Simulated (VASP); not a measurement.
Level of theory: PBE GGA with D3 dispersion (Becke-Johnson damping), VASP's PBE PAW potentials (set 64) (plane waves; VASP 6.6.1).

A VASP calculation is set up with these files.

**KPOINTS**
```
Automatic
0
gamma
6 6 1
0 0 0
```

### INCAR
```
SYSTEM = C on Pt
PREC = Normal
ENCUT = 450
EDIFF = 1E-6
NELM = 100
ALGO = Normal
LREAL = Auto
LASPH = .TRUE.
ISMEAR = 1
SIGMA = 0.1
GGA = PE
IVDW = 12
LMAXMIX = 6
LWAVE = .FALSE.
LCHARG = .FALSE.
NELMIN = 4
LDIPOL = .TRUE.
IDIPOL = 3
DIPOL = 0.5 0.5 0.5
SYMPREC = 1E-4
LVHAR = .TRUE.
LORBIT = 11
```

File POSCAR:
```
C on Pt
1
    4.9200000000     0.0000000000     0.0000000000
   -2.4600000000     4.2608450000     0.0000000000
    0.0000000000     0.0000000000    24.6896390000
Pt C
12 8
Direct
  0.0000000000   0.0000000000   0.3010511772
  0.3329763513   0.3329763513   0.3915895952
  0.3341840393   0.0000000000   0.4797942235
  0.0000000000   0.0000000000   0.5700822396
  0.3333330000   0.6666670000   0.3010411453
  0.6670236487   0.0000000000   0.3915895952
  0.6658159607   0.6658159607   0.4797942235
  0.3333330000   0.6666670000   0.5705641657
  0.6666670000   0.3333330000   0.3010411453
  0.0000000000   0.6670236487   0.3915895952
  0.0000000000   0.3341840393   0.4797942235
  0.6666670000   0.3333330000   0.5705641657
  0.3332186086   0.1665727161   0.7046603015
  0.1665727161   0.3332186086   0.7046603015
  0.3333330000   0.6666670000   0.7043133482
  0.1666468925   0.8334272839   0.7046603015
  0.8334272839   0.1666468925   0.7046603015
  0.6666670000   0.3333330000   0.7043133482
  0.8333531075   0.6667813914   0.7046603015
  0.6667813914   0.8333531075   0.7046603015
```

POTCAR, in this order: Pt C (PBE.64 set). Program: vasp_std. Read from the step before: WAVECAR.

The run wrote:

**OSZICAR**
```
       N       E                     dE             d eps       ncg     rms          rms(c)
DAV:   1    -0.142805085567E+03   -0.14281E+03   -0.91361E-02  1720   0.114E+00    0.180E+00
DAV:   2    -0.150065082052E+03   -0.72600E+01   -0.19957E+01  1873   0.200E+01    0.215E+01
DAV:   3    -0.142822179808E+03    0.72429E+01   -0.11201E+01  1987   0.148E+01    0.267E+00
DAV:   4    -0.142804025346E+03    0.18154E-01   -0.39247E-01  1416   0.183E+00    0.126E+00
DAV:   5    -0.142776293953E+03    0.27731E-01   -0.49524E-02  1465   0.106E+00    0.359E-01
DAV:   6    -0.142772133134E+03    0.41608E-02   -0.26833E-02  1569   0.652E-01    0.618E-01
DAV:   7    -0.142768735820E+03    0.33973E-02   -0.68945E-03  1406   0.318E-01    0.273E-01
DAV:   8    -0.142765217021E+03    0.35188E-02   -0.41036E-03  1691   0.284E-01    0.207E-01
DAV:   9    -0.142763033256E+03    0.21838E-02   -0.12771E-03  1584   0.169E-01    0.164E-01
DAV:  10    -0.142762615806E+03    0.41745E-03   -0.11513E-03  1433   0.144E-01    0.860E-02
DAV:  11    -0.142762764253E+03   -0.14845E-03   -0.47952E-04  1346   0.963E-02    0.563E-02
DAV:  12    -0.142762612093E+03    0.15216E-03   -0.10302E-04  1469   0.621E-02    0.445E-02
DAV:  13    -0.142762615478E+03   -0.33848E-05   -0.86346E-05  1453   0.477E-02    0.381E-02
DAV:  14    -0.142762581033E+03    0.34445E-04   -0.19639E-05  1383   0.201E-02    0.176E-02
DAV:  15    -0.142762579388E+03    0.16446E-05   -0.15951E-05  1328   0.177E-02    0.130E-02
DAV:  16    -0.142762585588E+03   -0.62002E-05   -0.12069E-05  1282   0.175E-02    0.140E-02
DAV:  17    -0.142762577010E+03    0.85784E-05   -0.28877E-06  1004   0.974E-03    0.495E-03
DAV:  18    -0.142762577558E+03   -0.54847E-06   -0.16407E-06  1045   0.428E-03
   1 F= -.15100829E+03 E0= -.15100177E+03  d E =-.195433E-01
```

OUTCAR:
```
------------------------ aborting loop because EDIFF is reached ----------------------------------------
 Edisp (eV)   -8.24571
  FORCE on cell =-STRESS in cart. coord.  units (eV):
  Direction    XX          YY          ZZ          XY          YZ          ZX
  --------------------------------------------------------------------------------------
  Total     -18.72382   -18.72382    -0.17080     0.00000     0.00000    -0.00000
  in kB     -57.96014   -57.96014    -0.52871     0.00000     0.00000    -0.00000
  external pressure =      -38.82 kB  Pullay stress =        0.00 kB
  volume of cell :      517.58
      direct lattice vectors                 reciprocal lattice vectors
     4.920000000  0.000000000  0.000000000     0.203252033  0.117347615  0.000000000
    -2.460000000  4.260845000  0.000000000     0.000000000  0.234695231  0.000000000
     0.000000000  0.000000000 24.689639000     0.000000000  0.000000000  0.040502820
 POSITION                                       TOTAL-FORCE (eV/Angst)
 -----------------------------------------------------------------------------------
      0.00000      0.00000      7.43284        -0.000000     -0.000000      0.009991
      0.81912      1.41876      9.66821         0.007639      0.013231     -0.015902
      1.64419      0.00000     11.84595        -0.009831     -0.000000      0.009718
      0.00000      0.00000     14.07512        -0.000000     -0.000000     -0.028088
     -0.00000      2.84056      7.43260        -0.000000     -0.000000      0.009570
      3.28176      0.00000      9.66821        -0.015278     -0.000000     -0.015902
      1.63791      2.83694     11.84595         0.004915      0.008514      0.009718
     -0.00000      2.84056     14.08702        -0.000000     -0.000000     -0.015858
      2.46000      1.42028      7.43260        -0.000000     -0.000000      0.009570
     -1.64088      2.84208      9.66821         0.007639     -0.013231     -0.015902
     -0.82209      1.42391     11.84595         0.004915     -0.008514      0.009718
      2.46000      1.42028     14.08702        -0.000000     -0.000000     -0.015858
      1.22967      0.70974     17.39781        -0.018335      0.007728      0.001214
     -0.00018      1.41979     17.39781         0.015860     -0.012015      0.001214
     -0.00000      2.84056     17.38924        -0.000000     -0.000000      0.020971
     -1.23033      3.55110     17.39781        -0.018335     -0.007728      0.001214
      3.69051      0.71006     17.39781         0.002475     -0.019743      0.001214
      2.46000      1.42028     17.38924        -0.000000     -0.000000      0.020971
      2.45982      2.84105     17.39781         0.015860      0.012015      0.001214
      1.23052      3.55079     17.39781         0.002475      0.019743      0.001214
 -----------------------------------------------------------------------------------
    total drift:                                0.000001      0.000001      0.036531
  FREE ENERGIE OF THE ION-ELECTRON SYSTEM (eV)
  ---------------------------------------------------
  free  energy   TOTEN  =      -151.0082893245 eV

  energy  without entropy=     -150.9887460634  energy(sigma->0) =     -151.00177490

 total charge

# of ion       s       p       d       tot
------------------------------------------
    1        0.616   0.424   8.000   9.041
    2        0.619   0.576   8.024   9.219
    3        0.619   0.575   8.027   9.221
    4        0.619   0.430   8.015   9.064
    5        0.616   0.424   8.000   9.040
    6        0.619   0.576   8.024   9.219
    7        0.619   0.575   8.027   9.221
    8        0.617   0.429   8.015   9.061
    9        0.616   0.424   8.000   9.040
   10        0.619   0.576   8.024   9.219
   11        0.619   0.575   8.027   9.221
   12        0.617   0.429   8.015   9.061
   13        0.868   1.791   0.000   2.658
   14        0.868   1.791   0.000   2.658
   15        0.867   1.789   0.000   2.656
   16        0.868   1.791   0.000   2.658
   17        0.868   1.791   0.000   2.658
   18        0.867   1.789   0.000   2.656
   19        0.868   1.791   0.000   2.658
   20        0.868   1.791   0.000   2.658
--------------------------------------------------
tot         14.357  20.333  96.198 130.888
```
(Selected blocks of OUTCAR.)

File OUTCAR:
```
 val. band max:        1.9083032318   @ k =   0.1667   0.0000   0.0000

 cond. band min:       1.9194127040   @ k =   0.1667   0.1667   0.0000


 Fermi energy:         1.9183941570

 k-point     1 :       0.0000    0.0000    0.0000
  band No.  band energies     occupation
      1     -17.6253      2.00000
      2     -12.3562      2.00000
      3     -12.3521      2.00000
      4     -12.3521      2.00000
      5     -11.3383      2.00000
      6     -11.3285      2.00000
      7     -11.3284      2.00000
      8      -7.4384      2.00000
      9      -6.0938      2.00000
     10      -5.6907      2.00000
     11      -4.7870      2.00000
     12      -4.7474      2.00000
     13      -4.4940      2.00000
     14      -4.4929      2.00000
     15      -4.4928      2.00000
     16      -3.4949      2.00000
     17      -3.4949      2.00000
     18      -3.4902      2.00000
     19      -3.4902      2.00000
     20      -3.4423      2.00000
     21      -3.4319      2.00000
     22      -2.7554      2.00000
     23      -2.7553      2.00000
     24      -2.7517      2.00000
     25      -2.7517      2.00000
     26      -2.5417      2.00000
     27      -2.5417      2.00000
     28      -2.4042      2.00000
     29      -2.4007      2.00000
     30      -1.6619      2.00000
     31      -1.6619      2.00000
     32      -1.6541      2.00000
     33      -1.6541      2.00000
     34      -1.6086      2.00000
     35      -1.6086      2.00000
     36      -1.5986      2.00000
     37      -1.5986      2.00000
     38      -1.4361      2.00000
     39      -1.4275      2.00000
     40      -1.0954      2.00000
     41      -1.0951      2.00000
     42      -1.0691      2.00000
     43      -1.0691      2.00000
     44      -1.0351      2.00000
     45      -1.0350      2.00000
     46      -0.9549      2.00000
     47      -0.9549      2.00000
     48      -0.8923      2.00000
     49      -0.8923      2.00000
     50      -0.8491      2.00000
     51      -0.8490      2.00000
...
```

At this cut-off the stress carries a Pulay error, which pulls relaxed volumes low. Unless said otherwise, spin-orbit coupling is left out, though it shifts the bands of the heavy elements here.

The cell is a sheet of graphene on a platinum slab, with vacuum above. The platinum is stretched in the plane to fit graphene's lattice, which adds to the in-plane stress.
